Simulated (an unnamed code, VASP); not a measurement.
# Ga3P3H4 (GaP wire along [110], 24 atoms a period, H-terminated): VASP beside the unnamed code, part 2 of 2

Aim: how closely do two programs agree when they are given the same cell, functional and k mesh? Of the first pair: The structure shown is the start of the unnamed-code relaxation below; VASP solves that cell, so the two are compared at the walk's first step.

VASP 6.6.1 and the unnamed code.

So far. Step 4 (Comparison): The forces differ by 9.4 meV/Å r.m.s., which is 6.3 % of the r.m.s. force of 0.150 eV/Å (both taken over all components). Step 5 (unnamed code: relaxation, PBE): This is the run of step 2 again, met here at its other cell.

### Step 6. VASP: single point, PBE, relaxed atoms in a fixed cell, pair 2

Level of this step: PBE; plane waves and PAW (H, Ga_d, P) (VASP).

The same cell, functional, mesh and smearing now go to VASP, with its own data sets.

File INCAR:

```
SYSTEM = Ga3P3H4
PREC = Accurate
ENCUT = 500
EDIFF = 1E-06
NELM = 120
ISMEAR = -1
SIGMA = 0.05
LREAL = Auto
ALGO = Normal
GGA = PE
NBANDS = 144
LORBIT = 11
LWAVE = .FALSE.
LCHARG = .FALSE.
ISIF = 2
LASPH = .TRUE.
GGA_COMPAT = .FALSE.
EFERMI = MIDGAP
KPAR = 4
```

File POSCAR:

```
Ga3P3H4
1.0
   20.9350000000      0.0000000000      0.0000000000
    0.0000000000     19.1210000000      0.0000000000
    0.0000000000      0.0000000000      3.8663514507
H Ga P
16 12 12
Direct
    0.1500569565      0.3979139652      0.0000000000
    0.4287588702      0.1698334101      0.0000000000
    0.7071721354      0.2934741432      0.0000000000
    0.2345367430      0.6472190149      0.2290399271
    0.7846136873      0.6474130298      0.3238639697
    0.2942767047      0.2707864432      0.5000000000
    0.2888357705      0.8234456974      0.5000000000
    0.5579989448      0.8244522632      0.5000000000
    0.5742742844      0.1901559822      0.5000000000
    0.8421755120      0.4029927987      0.5000000000
    0.8332946644      0.5170800248      0.5000000000
    0.7846136873      0.6474130298      0.6761360303
    0.2345367430      0.6472190149      0.7709600729
    0.1799451889      0.5367761692      0.0000000000
    0.4388666456      0.8078012536      0.0000000000
    0.7028735391      0.8093138584      0.0000000000
    0.2015132568      0.4573443281      0.0000000000
    0.4640445615      0.2417677687      0.0000000000
    0.4670786403      0.4435928437      0.0000000000
    0.7277187730      0.4557361580      0.0000000000
    0.3327562573      0.3409836186      0.5000000000
    0.3381641703      0.5371939836      0.5000000000
    0.3342777606      0.7588821432      0.5000000000
    0.5978117325      0.3478015067      0.5000000000
    0.6003178254      0.5510043582      0.5000000000
    0.6010727235      0.7572490331      0.5000000000
    0.4705482973      0.6481763622      0.0000000000
    0.7428194096      0.6530870790      0.0000000000
    0.4014733147      0.3440526517      0.0000000000
    0.6655845416      0.3525023970      0.0000000000
    0.2799875828      0.6479058996      0.5000000000
    0.2688868272      0.4431481515      0.5000000000
    0.5321088896      0.2486916865      0.5000000000
    0.5362258727      0.6533745276      0.5000000000
    0.5348384467      0.4490403736      0.5000000000
    0.7947391677      0.4560899769      0.5000000000
    0.4043619981      0.5475701616      0.0000000000
    0.3996822061      0.7469825980      0.0000000000
    0.6669450059      0.5567159711      0.0000000000
    0.6667102407      0.7461361851      0.0000000000
```

File KPOINTS:

```
Automatic mesh
0
Gamma
1 1 16
0 0 0
```

PAW data sets: H, Ga_d and P (PBE family, release 64).

On the command line:

```sh
$ mpirun -np 4 vasp_std
```

Numbers of over 12 decimals in the logs are rounded to 6 here.

The program printed:

```text
[... set-up lines as in an earlier step ...]
 entering main loop
       N       E                     dE             d eps       ncg     rms          rms(c)
DAV:   1     0.182573113479E+04    0.18257E+04   -0.95160E+04  2824   0.153E+03
DAV:   2     0.125355638485E+03   -0.17004E+04   -0.16223E+04  3240   0.371E+02
DAV:   3    -0.142470010157E+03   -0.26783E+03   -0.26352E+03  3096   0.157E+02
DAV:   4    -0.165579687270E+03   -0.23110E+02   -0.22960E+02  3416   0.438E+01
[...]
DAV:  27    -0.158433912245E+03   -0.20028E-05   -0.18998E-07  2136   0.121E-03    0.200E-04
DAV:  28    -0.158433913353E+03   -0.11083E-05   -0.15362E-07  1912   0.813E-04    0.310E-04
DAV:  29    -0.158433913626E+03   -0.27239E-06   -0.74848E-08  2064   0.711E-04
   1 F= -.15843391E+03 E0= -.15843269E+03  d E =-.244162E-02
```

OUTCAR, selected parts (step 6):

```text
  Total       -0.9684386     -0.5908531     11.9601647     -0.0262182      0.0000000      0.0000000
  in kB       -1.0025310     -0.6116531     12.3812031     -0.0271412      0.0000000      0.0000000
  external PRESSURE =       3.5890064 kB  Pullay stress =       0.0000000 kB

 POSITION                                       TOTAL-FORCE (eV/Angst)
 -----------------------------------------------------------------------------------
      3.14144      7.60851      0.00000         0.012028      0.012824      0.000000
      8.97607      3.24738      0.00000         0.012332      0.016031      0.000000
     14.80465      5.61152      0.00000        -0.019121      0.021510      0.000000
      4.91003     12.37547      0.88555         0.024360      0.001432      0.019327
     16.42589     12.37918      1.25217        -0.015160      0.002653     -0.020893
      6.16068      5.17771      1.93318         0.010812      0.015441      0.000000
      6.04678     15.74511      1.93318         0.011478     -0.014433      0.000000
     11.68171     15.76435      1.93318         0.011023     -0.012819      0.000000
     12.02243      3.63597      1.93318        -0.020086      0.021090      0.000000
     17.63094      7.70563      1.93318        -0.020460      0.019009      0.000000
     17.44502      9.88709      1.93318        -0.017029     -0.019320      0.000000
     16.42589     12.37918      2.61418        -0.015160      0.002653      0.020893
      4.91003     12.37547      2.98080         0.024360      0.001432     -0.019327
      3.76715     10.26370      0.00000         0.004746     -0.012360      0.000000
[...]
-----------------------------------------------------------------------------------
    total drift:                                0.001081     -0.009690     -0.000004

  FREE ENERGIE OF THE ION-ELECTRON SYSTEM (eV)
  ---------------------------------------------------
  free  energy   TOTEN  =      -158.4339136259 eV

  energy  without entropy=     -158.4314720026  energy(sigma->0) =     -158.43269281

[... 1 part as in an earlier step ...]

[... 2 further parts left out ...]
[key lines of the parts left out:]
E-fermi :  -0.3663
```

### Step 7. Comparison

What differs besides the data sets and the points named for the pairs above, as far as they apply: the cutoff is 420 eV in the unnamed code and 500 eV in VASP (PREC = Accurate, projectors in real space). Total energies have different zeros and are not compared.

Both answers:

```tsv
quantity	unnamed code	VASP	difference
pressure (GPa)	0.42	0.36	+0.06
gap on the k mesh (eV)	0.316	0.306	+0.010
```

The largest component of a force difference here is 44 meV/Å. A gap on the mesh is an upper bound, since the band edges may lie between its points.

### Step 8. The unnamed code: relaxation, PBE

The two programs are compared at the cell with which this relaxation starts, whose forces are those of its first step. The cell compared in this pair holds 1499.83 Å³, against 1547.69 Å³ for the pair before.

The structure compared here is the start of the unnamed-code relaxation; VASP solves that cell, so the two are compared at the walk's first step.

File input.yaml:

```yaml
crystal:
  lattice:
    - [20.935, 0.0, 0.0]
    - [0.0, 19.121, 0.0]
    - [0.0, 0.0, 3.7467735707]
  atoms:
    - { symbol: H, position: [0.154441489, 0.397009114, 0.0] }
    - { symbol: Ga, position: [0.205527088, 0.456871155, 0.0] }
    - { symbol: P, position: [0.402099286, 0.344311417, 0.0] }
    - { symbol: H, position: [0.430211519, 0.169872558, 0.0] }
    - { symbol: Ga, position: [0.46498319, 0.242154705, 0.0] }
    - { symbol: Ga, position: [0.467919276, 0.44386335, 0.0] }
    - { symbol: P, position: [0.662834151, 0.352337072, 0.0] }
    - { symbol: H, position: [0.704971022, 0.293749866, 0.0] }
    - { symbol: Ga, position: [0.725143578, 0.455616723, 0.0] }
    - { symbol: H, position: [0.237158087, 0.647381204, 0.235232827] }
    - { symbol: H, position: [0.780979116, 0.647459819, 0.321701549] }
    - { symbol: P, position: [0.282308183, 0.648016582, 0.5] }
    - { symbol: P, position: [0.270993221, 0.443242942, 0.5] }
    - { symbol: H, position: [0.297413791, 0.270666546, 0.5] }
    - { symbol: H, position: [0.291637302, 0.823800845, 0.5] }
    - { symbol: Ga, position: [0.33527151, 0.341317597, 0.5] }
    - { symbol: Ga, position: [0.340526671, 0.537296912, 0.5] }
    - { symbol: Ga, position: [0.336794166, 0.758923777, 0.5] }
    - { symbol: P, position: [0.531127803, 0.248759887, 0.5] }
    - { symbol: P, position: [0.535048436, 0.65338065, 0.5] }
    - { symbol: P, position: [0.533802437, 0.449226239, 0.5] }
    - { symbol: H, position: [0.558156007, 0.824596831, 0.5] }
    - { symbol: H, position: [0.573853811, 0.190681469, 0.5] }
    - { symbol: Ga, position: [0.596951424, 0.347931105, 0.5] }
    - { symbol: Ga, position: [0.59954219, 0.551172399, 0.5] }
    - { symbol: Ga, position: [0.60060338, 0.756826931, 0.5] }
    - { symbol: P, position: [0.790300589, 0.455778184, 0.5] }
    - { symbol: H, position: [0.837928524, 0.402845301, 0.5] }
    - { symbol: H, position: [0.829254786, 0.516502332, 0.5] }
    - { symbol: H, position: [0.780979116, 0.647459819, 0.678298451] }
    - { symbol: H, position: [0.237158087, 0.647381204, 0.764767173] }
    - { symbol: H, position: [0.184094838, 0.536328956, 0.0] }
    - { symbol: P, position: [0.404809426, 0.547729934, 0.0] }
    - { symbol: P, position: [0.400314663, 0.747257065, 0.0] }
    - { symbol: H, position: [0.439920058, 0.807773865, 0.0] }
    - { symbol: Ga, position: [0.471254759, 0.648371301, 0.0] }
    - { symbol: P, position: [0.664258434, 0.556644424, 0.0] }
    - { symbol: P, position: [0.664317827, 0.745944791, 0.0] }
    - { symbol: H, position: [0.700784216, 0.808945372, 0.0] }
    - { symbol: Ga, position: [0.740824122, 0.652889619, 0.0] }
kpoints:
  mp_grid: { grid: [1, 1, 17] }
  band_path: { path: ["Γ", Z], npoints: 90 }
scf:
  occupations: { method: fermi_dirac, width: 0.05 }
hamiltonian:
  xc: pbe
  pseudopotentials: { kind: paw, paw: { folder: soft_1 } }
relax:
  max_steps: 40
  f_tol: 0.02
output:
  stress: true
```

On the command line:

```sh
$ dft run input.yaml --threads 4 --pin off --max-ram 16384MiB --backend cpu --events-out ev --progress --plain --runs-dir out
```

The program printed:

```text
[...]
Crystal: 40 atoms, lattice volume = 1499.826 Å³
Basis set: ecut = 420 eV, 29311 PW (Γ), exchange–correlation on 288×256×54 points (8 copies of the dense FFT grid, shifted against one another)
Bands: 156, of which v1, the nominal top of the filled ones, is band 116 counted from 1 (115 counted from 0)
Symmetry: 2 space group operations
[...]
k-points: 9 of 17
[...]
- { symbol: P, position: [0.799170, 0.456235, 0.500000] }
[...]
- { symbol: H, position: [0.231939, 0.647061, 0.776823] }
    - { symbol: H, position: [0.175865, 0.537045, 0.0] }
    - { symbol: P, position: [0.404007, 0.547515, 0.0] }
    - { symbol: P, position: [0.399009, 0.746864, 0.0] }
    - { symbol: H, position: [0.437423, 0.808246, 0.0] }
    - { symbol: Ga, position: [0.469765, 0.648174, 0.0] }
    - { symbol: P, position: [0.669704, 0.556801, 0.0] }
    - { symbol: P, position: [0.669139, 0.746510, 0.0] }
    - { symbol: H, position: [0.704906, 0.809929, 0.0] }
    - { symbol: Ga, position: [0.744546, 0.653349, 0.0] }
```

The job ended after 9 min (4 threads of Intel Xeon Platinum 8223CL at 3.00GHz (Skylake/Cascade Lake), shared host; peak memory 12 GiB).

### Step 9. VASP: single point, PBE, start cell, pair 3

The same cell, functional, mesh and smearing now go to VASP, with its own data sets.

Changes to INCAR since step 6:

```diff
@@ -2,3 +2,3 @@
 PREC = Accurate
-ENCUT = 500
+ENCUT = 400
 EDIFF = 1E-06
```

File POSCAR:

```
Ga3P3H4
1.0
   20.9350000000      0.0000000000      0.0000000000
    0.0000000000     19.1210000000      0.0000000000
    0.0000000000      0.0000000000      3.7467735707
H Ga P
16 12 12
Direct
    0.1544415094      0.3970090999      0.0000000000
    0.4302115118      0.1698725485      0.0000000000
    0.7049710055      0.2937498562      0.0000000000
    0.2371581084      0.6473812039      0.2352328660
    0.7809791259      0.6474598086      0.3217015287
    0.2974138046      0.2706665446      0.5000000000
    0.2916373059      0.8238008472      0.5000000000
    0.5581560067      0.8245968307      0.5000000000
    0.5738538333      0.1906814497      0.5000000000
    0.8379285407      0.4028453010      0.5000000000
    0.8292547886      0.5165023273      0.5000000000
    0.7809791259      0.6474598086      0.6782984713
    0.2371581084      0.6473812039      0.7647671340
    0.1840948173      0.5363289577      0.0000000000
    0.4399200382      0.8077738612      0.0000000000
    0.7007842369      0.8089453480      0.0000000000
    0.2055271077      0.4568711364      0.0000000000
    0.4649831861      0.2421546990      0.0000000000
    0.4679192739      0.4438633440      0.0000000000
    0.7251435873      0.4556167041      0.0000000000
    0.3352715070      0.3413176089      0.5000000000
    0.3405266778      0.5372968987      0.5000000000
    0.3367941724      0.7589238011      0.5000000000
    0.5969514211      0.3479311228      0.5000000000
    0.5995422021      0.5511723759      0.5000000000
    0.6006033914      0.7568269442      0.5000000000
    0.4712547409      0.6483713195      0.0000000000
    0.7408241223      0.6528895978      0.0000000000
    0.4020993074      0.3443114377      0.0000000000
    0.6628341533      0.3523370640      0.0000000000
    0.2823081920      0.6480165786      0.5000000000
    0.2709932171      0.4432429266      0.5000000000
    0.5311278242      0.2487598975      0.5000000000
    0.5350484356      0.6533806286      0.5000000000
    0.5338024361      0.4492262434      0.5000000000
    0.7903005971      0.4557782020      0.5000000000
    0.4048094101      0.5477299304      0.0000000000
    0.4003146406      0.7472570472      0.0000000000
    0.6642584189      0.5566444224      0.0000000000
    0.6643178409      0.7459447728      0.0000000000
```

File KPOINTS:

```
Automatic mesh
0
Gamma
1 1 17
0 0 0
```

On the command line:

```sh
$ mpirun -np 4 vasp_std
```

The program printed:

```text
[... set-up lines as in an earlier step ...]
 entering main loop
       N       E                     dE             d eps       ncg     rms          rms(c)
DAV:   1     0.172575270375E+04    0.17258E+04   -0.86825E+04  2872   0.134E+03
DAV:   2     0.943919744026E+02   -0.16314E+04   -0.15585E+04  3368   0.350E+02
DAV:   3    -0.145949866184E+03   -0.24034E+03   -0.23768E+03  3128   0.145E+02
DAV:   4    -0.165163074525E+03   -0.19213E+02   -0.19127E+02  3424   0.410E+01
[...]
DAV:  27    -0.157410380382E+03   -0.68731E-05   -0.48048E-07  1936   0.113E-03    0.827E-04
DAV:  28    -0.157410381398E+03   -0.10162E-05   -0.10506E-07  2128   0.101E-03    0.279E-04
DAV:  29    -0.157410382193E+03   -0.79415E-06   -0.10530E-07  1928   0.617E-04
   1 F= -.15741038E+03 E0= -.15740938E+03  d E =-.199822E-02
```

Hardware: 4 MPI ranks of AMD EPYC 7R43 (Zen 3), shared host.

From OUTCAR (step 9):

```text
  Total        9.6258669     -1.6270695     37.0706234     -0.1473679      0.0000000      0.0000000
  in kB       10.2827534     -1.7381036     39.6003895     -0.1574245      0.0000000      0.0000000
  external PRESSURE =      16.0483464 kB  Pullay stress =       0.0000000 kB

 POSITION                                       TOTAL-FORCE (eV/Angst)
 -----------------------------------------------------------------------------------
      3.23323      7.59121      0.00000        -0.045451      0.039133      0.000000
      9.00648      3.24813      0.00000        -0.033261      0.035350      0.000000
     14.75857      5.61679      0.00000        -0.025142      0.003845      0.000000
      4.96490     12.37858      0.88136        -0.579621      0.000086     -0.827912
     16.34980     12.38008      1.20534         0.466405     -0.065042      0.576888
      6.22636      5.17541      1.87339        -0.033348      0.028160      0.000000
      6.10543     15.75190      1.87339        -0.014979     -0.034534      0.000000
     11.68500     15.76712      1.87339        -0.016900     -0.044762      0.000000
     12.01363      3.64602      1.87339        -0.024068      0.004044      0.000000
     17.54203      7.70281      1.87339        -0.034791     -0.011624      0.000000
     17.36045      9.87604      1.87339        -0.034983      0.006450      0.000000
     16.34980     12.38008      2.54143         0.466405     -0.065042     -0.576888
      4.96490     12.37858      2.86541        -0.579621      0.000086      0.827912
      3.85403     10.25515      0.00000        -0.065319      0.006600      0.000000
[...]
-----------------------------------------------------------------------------------
    total drift:                                0.001597      0.000926      0.000022

  FREE ENERGIE OF THE ION-ELECTRON SYSTEM (eV)
  ---------------------------------------------------
  free  energy   TOTEN  =      -157.4103821925 eV

  energy  without entropy=     -157.4083839736  energy(sigma->0) =     -157.40938308

[... 1 part as in an earlier step ...]

[... 2 further parts left out ...]
[key lines of the parts left out:]
E-fermi :  -0.2468
```

### Step 10. Side by side

Forces on 7 of the 40 atoms, those with the largest forces and the largest differences (eV/Å; atoms numbered as in POSCAR):

```tsv
atom	unnamed code x, y, z	VASP x, y, z
H4	-0.591, -0.001, -0.833	-0.580, 0.000, -0.828
H5	0.488, -0.068, 0.604	0.466, -0.065, 0.577
H12	0.488, -0.068, -0.604	0.466, -0.065, -0.577
H13	-0.591, -0.001, 0.833	-0.580, 0.000, 0.828
Ga28	-1.029, 0.143, 0.000	-0.981, 0.139, 0.000
P31	1.120, 0.018, 0.000	1.097, 0.019, 0.000
P40	0.690, -0.136, 0.000	0.690, -0.121, 0.000
```

The forces differ by 9.8 meV/Å r.m.s., which is 2.9 % of the r.m.s. force of 0.332 eV/Å (both taken over all components).

### Step 11. Results

| Item | Value |
| --- | --- |
| r.m.s. force difference (single point, PBE, start cell, pair 1) | 9.4 meV/Å |
| r.m.s. force difference (single point, PBE, relaxed atoms in a fixed cell, pair 2) | 13 meV/Å |
| r.m.s. force difference (single point, PBE, start cell, pair 3) | 2.9 % of the r.m.s. force |

The r.m.s. force difference is 13 meV/Å (single point, PBE, relaxed atoms in a fixed cell, pair 2), beyond the 12 meV/Å picked in this series as the mark of a large difference. What causes the difference of the single point, PBE, relaxed atoms in a fixed cell, pair 2 pair stays open here. VASP runs on this material, other cells and data sets included, that failed, so that no pair exists: single point, PBE (timeout). Such differences can come from data sets, numerical settings and the points named under the comparisons, not from the functional's error against experiment.

[Lines on the potential files, build, host, timing and source positions are cut from VASP's logs without a mark.]

[Logs are printed without paths, hosts, clocks, repeated set-up lines and the standing remarks that a program may print on its own settings, such as how far it seeks lower states.]

[Hosts, paths, dates, database ids (printed as entryN), source tags and the programs' standing remarks are cut or masked in the printed files.]

[VASP runs that did not converge can be left out without a line of their own.]
